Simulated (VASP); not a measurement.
# TlCuO2 (P3m1) in VASP: notebook, part 2 of 2

VASP 6.6.1. Earlier steps stand in the parts before.

### Step 3. Relaxation of cell and atoms, PBE

This run uses another cell than the first one, of 10.46 Å³/atom.

Input file INCAR:

```
ALGO     = Normal         # electronic algorithm
EDIFF    = 1E-6           # SCF threshold, eV
EDIFFG   = -0.005         # ionic threshold
ENCUT    = 600            # plane-wave cutoff, eV
GGA      = PE             # functional
IBRION   = 2              # ionic algorithm
ISIF     = 3              # what is computed and relaxed
ISMEAR   = -1             # smearing method
LASPH    = T              # aspherical terms in the spheres
LCHARG   = F              # write CHGCAR
LREAL    = F              # projectors in reciprocal space
LWAVE    = F              # write WAVECAR
NELM     = 100            # most SCF steps
NSW      = 80             # ionic steps
PREC     = Accurate       # precision mode
SIGMA    = 0.02           # smearing width, eV
```

Input file KPOINTS:

```
k-points
0
Gamma
  12 12 4
```

Input file POSCAR:

```
TlCuO2
1.0
    3.0925624499      0.0000000000      0.0000000000
   -1.5462812250      2.6782376444      0.0000000000
    0.0000000000      0.0000000000      5.0501544807
Cu Tl O
1 1 2
Direct
    0.3333333333      0.6666666667      0.0000000000
    0.6666666667      0.3333333333      0.5000000000
    0.3333333333      0.6666666667      0.3750000000
    0.6666666667      0.3333333333      0.8750000000
```

Potentials or basis: VASP PAW PBE potentials, release 64 (Cu, Tl_d, O).

The run is started by

```
$ cat potpaw_PBE.64/Cu/POTCAR potpaw_PBE.64/Tl_d/POTCAR potpaw_PBE.64/O/POTCAR > POTCAR
$ mpirun -np 1 vasp_std > vasp.out
```

OUTCAR:

```text
EDIFF = 1E-6
   EDIFFG = -0.005
   ENCUT = 600
   GGA = PE
   IBRION = 2
   ISIF = 3
   ISMEAR = -1
   LASPH = T
   LREAL = F
   NELM = 100
   NSW = 80
   PREC = Accurate

 ion  position               nearest neighbor table
   1  0.333  0.667  0.000-   4 1.89   4 1.89   4 1.89   3 1.89   2 3.09   2 3.09   2 3.09   2 3.09
                             2 3.09   2 3.09
   2  0.667  0.333  0.500-   3 1.89   3 1.89   3 1.89   4 1.89   1 3.09   1 3.09   1 3.09   1 3.09
                             1 3.09   1 3.09
   3  0.333  0.667  0.375-   2 1.89   2 1.89   2 1.89   1 1.89
   4  0.667  0.333  0.875-   1 1.89   1 1.89   1 1.89   2 1.89

  LATTYP: Found a hexagonal cell.
 ALAT       =     3.0925624499
 C/A-ratio  =     1.6330000000

  Lattice vectors:

 A1 = (   3.0925624499,   0.0000000000,   0.0000000000)
 A2 = (  -1.5462812250,   2.6782376444,   0.0000000000)
 A3 = (   0.0000000000,   0.0000000000,   5.0501544807)

Analysis of symmetry for initial positions (statically):
=====================================================================
 Subroutine PRICEL returns:
 Original cell was already a primitive cell.

 Routine SETGRP: Setting up the symmetry group for a
 hexagonal supercell.

 Subroutine GETGRP returns: Found  6 space group operations
 (whereof  6 operations were pure point group operations)
 out of a pool of 24 trial point group operations.

The static configuration has the point symmetry C_3v.

Analysis of symmetry for dynamics (positions and initial velocities):
=====================================================================
 Subroutine PRICEL returns:
 Original cell was already a primitive cell.

 Routine SETGRP: Setting up the symmetry group for a
 hexagonal supercell.

 Subroutine GETGRP returns: Found  6 space group operations
 (whereof  6 operations were pure point group operations)
 out of a pool of 24 trial point group operations.

The dynamic configuration has the point symmetry C_3v.

 Subroutine INISYM returns: Found  6 space group operations
 (whereof  6 operations are pure point group operations),
 and found     1 'primitive' translations

----------------------------------------------------------------------------------------

                                     Primitive cell

  volume of cell :      41.8285

  direct lattice vectors                    reciprocal lattice vectors
     3.092562450  0.000000000  0.000000000     0.323356445  0.186689931  0.000000000
    -1.546281225  2.678237644  0.000000000     0.000000000  0.373379861  0.000000000
     0.000000000  0.000000000  5.050154481     0.000000000  0.000000000  0.198013745

  length of vectors
     3.092562450  3.092562450  5.050154481     0.373379861  0.373379861  0.198013745

  position of ions in fractional coordinates (direct lattice)
     0.333333333  0.666666667  0.000000000
     0.666666667  0.333333333  0.500000000
     0.333333333  0.666666667  0.375000000
     0.666666667  0.333333333  0.875000000

  ion indices of the primitive-cell ions
   primitive index   ion index
                 1           1
                 2           2
                 3           3
                 4           4

----------------------------------------------------------------------------------------

 KPOINTS: k-points

Automatic generation of k-mesh.
 Grid dimensions read from file:
 generate k-points for:   12   12    4

 Generating k-lattice:

  Cartesian coordinates                     Fractional coordinates (reciprocal lattice)
     0.026946370  0.015557494  0.000000000     0.083333333  0.000000000  0.000000000
     0.000000000  0.031114988  0.000000000     0.000000000  0.083333333  0.000000000
     0.000000000  0.000000000  0.049503436     0.000000000  0.000000000  0.250000000

  Length of vectors
     0.031114988  0.031114988  0.049503436

  Shift w.r.t. Gamma in fractional coordinates (k-lattice)
     0.000000000  0.000000000  0.000000000

 Subroutine IBZKPT returns following result:
 ===========================================

 Found     69 irreducible k-points:

 Following reciprocal coordinates:
            Coordinates               Weight
  0.000000  0.000000  0.000000      1.000000
  0.083333 -0.000000  0.000000      6.000000
  0.166667  0.000000  0.000000      6.000000
  0.250000  0.000000  0.000000      6.000000
  0.333333  0.000000  0.000000      6.000000
  0.416667 -0.000000  0.000000      6.000000
[... 16 lines left out ...]
  0.166667  0.000000  0.250000      6.000000
  0.000000  0.166667  0.250000      6.000000
 [... further k-points ...]
   k-points           NKPTS =     69   k-points in BZ     NKDIM =     69   number of bands    NBANDS=     22
   number of dos      NEDOS =    301   number of ions     NIONS =      4
   total plane-waves  NPLWV =  31360
   dimension x,y,z NGX =    28 NGY =   28 NGZ =   40
   dimension x,y,z NGXF=    56 NGYF=   56 NGZF=   80
   ions per type =               1   1   2
   NGX,Y,Z   is equivalent  to a cutoff of  15.05, 15.05, 13.17 a.u.
   NGXF,Y,Z  is equivalent  to a cutoff of  30.10, 30.10, 26.34 a.u.
 SYSTEM =  unknown system
   PREC   = accura    normal or accurate (medium, high low for compatibility)
   ISTART =      0    job   : 0-new  1-cont  2-samecut
   ICHARG =      2    charge: 1-file 2-atom 10-const
   ISPIN  =      1    spin polarized calculation?
   LNONCOLLINEAR =      F non collinear calculations
   LSORBIT =      F    spin-orbit coupling
   LASPH  =      T    aspherical Exc in radial PAW
   ENCUT  =  600.0 eV  44.10 Ry    6.64 a.u.   6.18  6.18 10.09*2*pi/ulx,y,z
   NELM   =    100;   NELMIN=  2; NELMDL= -5     # of ELM steps
   EDIFF  = 0.1E-05   stopping-criterion for ELM
   LREAL  =      F    real-space projection
   EDIFFG = -.5E-02   stopping-criterion for IOM
   NSW    =     80    number of steps for IOM
   IBRION =      2    ionic relax: 0-MD 1-quasi-New 2-CG
   NFREE  =      1    steps in history (QN), initial steepest desc. (CG)
   ISIF   =      3    stress and relaxation
   ISYM   =      2    0-nonsym 1-usesym 2-fastsym
   POTIM  = 0.5000    time-step for ionic-motion
   TEBEG  =    0.0;   TEEND  =   0.0 temperature during run
   PSTRESS=    0.0 pullay stress
   NELECT =      36.0000    total number of electrons
   NUPDOWN=      -1.0000    fix difference up-down
   EMIN   =  10.00;   EMAX   =-10.00  energy-range for DOS
   EFERMI =   0.00;   METHOD = LEGACY
   ISMEAR =    -1;   SIGMA  =   0.02  broadening in eV -4-tet -1-fermi 0-gaus
   EFERMI_NEDOS =   21; number of points for ismear=-14 and -15
   IALGO  =     38    algorithm
   IMIX   =      4    mixing-type and parameters
     AMIX     =   0.40;   BMIX     =  1.00
     AMIX_MAG =   1.60;   BMIX_MAG =  1.00
  volume/ion in A,a.u.               =      10.46        70.57
  Fermi-wavevector in a.u.,A,eV,Ry     =   1.557226  2.942730 32.993476  2.424952
  Thomas-Fermi vector in A             =   2.660907
   LORBIT       =      0    0 simple, 1 ext, 2 COOP (PROOUT), +10 PAW based schemes
   GGA     = PE    functional components
   LHFCALC =     F    Hartree Fock is set to
   AEXX    =    0.0000 exact exchange contribution
   IVDW    =     0    specifies the selected vdW correction
   LEPSILON=     F    determine dielectric tensor
   LRPA    =     F    only Hartree local field effects (RPA)
 conjugate gradient relaxation of ions
 non-spin polarized calculation
  energy-cutoff  :      600.00
  volume of cell :       41.83
 maximum number of plane-waves:      1408
 NGX is ok and might be reduce to    28
   NGX = 13   NGY = 13   NGZ = 21

--------------------------------------- Ionic step        1  -------------------------------------------

 number of electron      36.0000006 magnetization

 Free energy of the ion-electron system (eV)
  ---------------------------------------------------
  ext. energy  EPLUGINS =         0.00000000
  ---------------------------------------------------
  free energy    TOTEN  =       -12.30224496 eV

  energy without entropy =      -12.29991238  energy(sigma->0) =      -12.30107867

 E-fermi :  10.1778     XC(G=0): -12.4855

 val. band max:       10.1568063199   @ k =   0.1667   0.0000   0.2500
 cond. band min:      10.2122261525   @ k =   0.0833  -0.0000   0.5000
 fundamental gap:      0.0554198325
 Fermi energy:        10.1778410929
[... 1316 lines left out ...]
  FREE ENERGIE OF THE ION-ELECTRON SYSTEM (eV)
  ---------------------------------------------------
  free  energy   TOTEN  =       -17.4815871356 eV

  energy  without entropy=      -17.4768322827  energy(sigma->0) =      -17.47920971

[... ionic steps 4 to 24 ...]

--------------------------------------- Ionic step       25  -------------------------------------------

 number of electron      35.9999989 magnetization

------------------------ aborting loop because EDIFF is reached ----------------------------------------
[... 71 lines left out ...]
--------------------------------------- Ionic step       27  -------------------------------------------

 number of electron      35.9999989 magnetization

 Free energy of the ion-electron system (eV)
  ---------------------------------------------------
  ext. energy  EPLUGINS =         0.00000000
  ---------------------------------------------------
  free energy    TOTEN  =       -17.58735198 eV

  energy without entropy =      -17.58261199  energy(sigma->0) =      -17.58498199

 E-fermi :   4.8762     XC(G=0): -10.4241

 val. band max:        4.8746220268   @ k =   0.1667   0.0000   0.2500
 cond. band min:       4.8912100844   @ k =   0.0000   0.1667   0.2500
 fundamental gap:      0.0165880576
 Fermi energy:         4.8762347001
[... 631 lines left out ...]
  FREE ENERGIE OF THE ION-ELECTRON SYSTEM (eV)
  ---------------------------------------------------
  free  energy   TOTEN  =       -17.5873519793 eV

  energy  without entropy=      -17.5826119937  energy(sigma->0) =      -17.58498199

 reached required accuracy - stopping structural energy minimisation
```

It took 9.1 min on 1 thread of Intel Xeon 6975P-C (Granite Rapids), shared host; peak memory 0.25 GiB.

Results:

| Quantity | Value |
| --- | --- |
| Free energy | -17.5874 eV |
| Relaxed volume | 15.16 Å³/atom |
| Relaxed cell | a = 3.490 Å, b = 3.490 Å, c = 5.747 Å, α = 90.00°, β = 90.00°, γ = 120.00° |
| Space group after relaxing (to 0.1 Å) | P3m1 (No. 156) |
| Energy gained by relaxing | 1321.3 meV/atom |
| Ionic steps | 27 |
| Pressure after relaxing | 0.0 GPa |
| Largest force after relaxing | 0.005 eV/Å |
| Band gap on the k mesh | zero (bands 18 and 19 overlap by 0.37 eV) |

Forces on the atoms (eV/Å):
```
Cu   0.000  0.000 -0.002
Tl   0.000  0.000  0.005
O    0.000  0.000  0.002
O    0.000  0.000 -0.004
```

Step by step:
| step | energy change (eV) | largest force (eV/Å) | pressure (GPa) | volume (Å³) |
| --- | --- | --- | --- | --- |
| 1 | 0.0000 | 5.2352 | 105.92 | 41.83 |
| 2 | -1.7109 | 1.0122 | -21.91 | 99.18 |
| 3 | -5.1793 | 0.6495 | -3.94 | 64.48 |
| 4 | -5.1986 | 0.7244 | -2.28 | 63.31 |
| 5 | -5.2042 | 0.7971 | -0.51 | 62.20 |
| 6 | -5.2035 | 0.7667 | -1.29 | 62.67 |
| 7 | -5.2473 | 0.3894 | -1.37 | 62.31 |
| 8 | -5.2693 | 0.2901 | -1.40 | 61.81 |
| 9 | -5.2828 | 0.1414 | 0.66 | 60.29 |
| 10 | -5.2828 | 0.1462 | 0.59 | 60.34 |
| 11 | -5.2848 | 0.0363 | -0.13 | 60.72 |
| 12 | -5.2848 | 0.0353 | -0.15 | 60.68 |
| 13 | -5.2848 | 0.0346 | -0.03 | 60.66 |
| 14 | -5.2848 | 0.0339 | -0.02 | 60.67 |
| 15 | -5.2850 | 0.0239 | -0.05 | 60.65 |
| 16 | -5.2851 | 0.0227 | 0.04 | 60.61 |
| 17 | -5.2851 | 0.0120 | 0.03 | 60.62 |
| 18 | -5.2851 | 0.0117 | -0.01 | 60.63 |
| 19 | -5.2851 | 0.0120 | 0.14 | 60.63 |
| 20 | -5.2850 | 0.0165 | -0.27 | 60.77 |
| 21 | -5.2851 | 0.0102 | -0.02 | 60.66 |
| 22 | -5.2851 | 0.0102 | -0.05 | 60.65 |
| 23 | -5.2851 | 0.0106 | -0.02 | 60.64 |
| 24 | -5.2851 | 0.0116 | -0.03 | 60.63 |
| 25 | -5.2851 | 0.0120 | -0.02 | 60.63 |
| 26 | -5.2851 | 0.0068 | 0.01 | 60.63 |
| 27 | -5.2851 | 0.0046 | -0.01 | 60.63 |

Final structure:
```
Cu Tl O
1.0
     3.49039    0.00000    0.00000
    -1.74519    3.02276    0.00000
     0.00000    0.00000    5.74692
Cu Tl O
1 1 2
Direct
  0.33333 0.66667 0.98102
  0.66667 0.33333 0.51643
  0.33333 0.66667 0.33734
  0.66667 0.33333 0.91522
```

Levels at points of the mesh, in eV from the Fermi level:
| k point | band 14 | band 15 | band 16 | band 17 | band 18 | band 19 | band 20 | band 21 | band 22 |
| --- | --- | --- | --- | --- | --- | --- | --- | --- | --- |
| (0.00, 0.00, 0.00) | -2.71 | -1.50 | -1.50 | -0.49 | 0.25 | 0.25 | 2.56 | 5.23 | 9.67 |
| (0.50, 0.00, 0.00) | -1.65 | -1.61 | -1.60 | -0.89 | -0.75 | 0.70 | 2.86 | 5.60 | 7.50 |
| (0.00, 0.00, 0.50) | -1.82 | -1.48 | -1.48 | -0.09 | 0.22 | 0.22 | 1.44 | 6.45 | 8.50 |
| (0.50, 0.00, 0.50) | -1.70 | -1.52 | -1.43 | -0.82 | -0.75 | 0.73 | 2.17 | 5.37 | 7.01 |

Caveat: the volume moved by over 15 % at a fixed basis, so the end points are rough; spin-orbit coupling is left out, which moves the levels of the heavy elements; semilocal functionals often make such compounds metallic where correlation or magnetic order opens a gap, which also shifts bond lengths.

### Step 4. Single point, PBE, non-collinear spin, zero start, spin-orbit coupling

This run uses another cell than the first one, of 14.55 Å³/atom.

Input file INCAR:

```
SYSTEM = TlCuO2
PREC = Accurate
ENCUT = 520
EDIFF = 1E-6
ISMEAR = -1
SIGMA = 0.02
LREAL = .False.
LASPH = .True.
NELM = 150
ALGO = Normal
ISIF = 2
LWAVE = .False.
LCHARG = .True.
LNONCOLLINEAR = .True.
MAGMOM = 0 0 0 0 0 0 0 0 0 0 0 0
LORBIT = 11
LSORBIT = .True.
GGA_COMPAT = .False.
LORBMOM = .True.
LMAXMIX = 4
GGA = PE
LVHAR = .True.
NBANDS = 50
```

Input file KPOINTS:

```
regular mesh
0
Gamma
  12 12 4
  0 0 0
```

Input file POSCAR:

```
TlCuO2
1.0
    3.4494867150      0.0000000000      0.0000000000
   -1.7247433575      2.9873431252      0.0000000000
    0.0000000000      0.0000000000      5.6468052505
Cu Tl O
1 1 2
Direct
    0.3333333333      0.6666666667     -0.0213676052
    0.6666666667      0.3333333333      0.5163361633
    0.3333333333      0.6666666667      0.3393429822
    0.6666666667      0.3333333333      0.9156884596
```

The run is started by

```
$ cat potpaw_PBE.64/Cu/POTCAR potpaw_PBE.64/Tl_d/POTCAR potpaw_PBE.64/O/POTCAR > POTCAR
$ mpirun -np 1 vasp_ncl > vasp.out
```

It took 11 min on 1 thread of Intel Xeon 6975P-C (Granite Rapids), shared host; peak memory 0.67 GiB.

It converged, with:

- Free energy: -17.8362 eV
- Pressure: 4.7 GPa
- Largest force: 0.138 eV/Å
- Net moment: 0.00 μB per cell
- Valence electrons inside the program's atomic spheres: Cu 9.83; Tl 11.21; O 4.93, 4.90

Forces in eV/Å, atoms in the order of the input:
```
Cu   0.000  0.000 -0.068
Tl   0.000  0.000  0.108
O    0.000  0.000 -0.138
O    0.000  0.000  0.098
```

Stress tensor (GPa, compression positive):
```
4.65 0.00 0.00
0.00 4.65 0.00
0.00 0.00 4.94
```

Moments on the atoms (μB; x, y, z):
```
Cu  0.00 0.00 0.00
Tl  0.00 0.00 0.00
O   0.00 0.00 0.00
O   0.00 0.00 0.00
```

Caveat: the cell stands under pressure.

### Step 5. The runs side by side

| task | spin | cell | cutoff (eV) | gap on the mesh (eV) | pressure (GPa) | largest force (eV/Å) |
| --- | --- | --- | --- | --- | --- | --- |
| single point | off | a = 3.491, b = 3.491, c = 5.755 Å, angles 90.0, 90.0, 120.0°, 4 atoms, atomic positions A | 520 | none | 0.2 | 0.02 |
| relaxation of cell and atoms | off | relaxed from a = 3.093, b = 3.093, c = 5.050 Å, angles 90.0, 90.0, 120.0°, 4 atoms, atomic positions B | 600 | none | 0.0 | - |
| single point | non-collinear, zero start, SOC | a = 3.449, b = 3.449, c = 5.647 Å, angles 90.0, 90.0, 120.0°, 4 atoms, atomic positions C | 520 | - | 4.7 | 0.14 |

Alike in all rows: level PBE; potentials or basis VASP PAW PBE potentials, release 64 (Cu, Tl_d, O); k mesh 12 × 12 × 4; smearing fermi-dirac 0.02 eV.

Caveats: spin-orbit coupling is left out, which moves the levels of the heavy elements (at least some runs); semilocal functionals often make such compounds metallic where correlation or magnetic order opens a gap, which also shifts bond lengths (at least some runs); the volume moved by over 15 % at a fixed basis, so the end points are rough (at least some runs); the cell stands under pressure (at least some runs).

Total energies depend on the potentials used, so only differences within one code and one set of settings carry meaning.
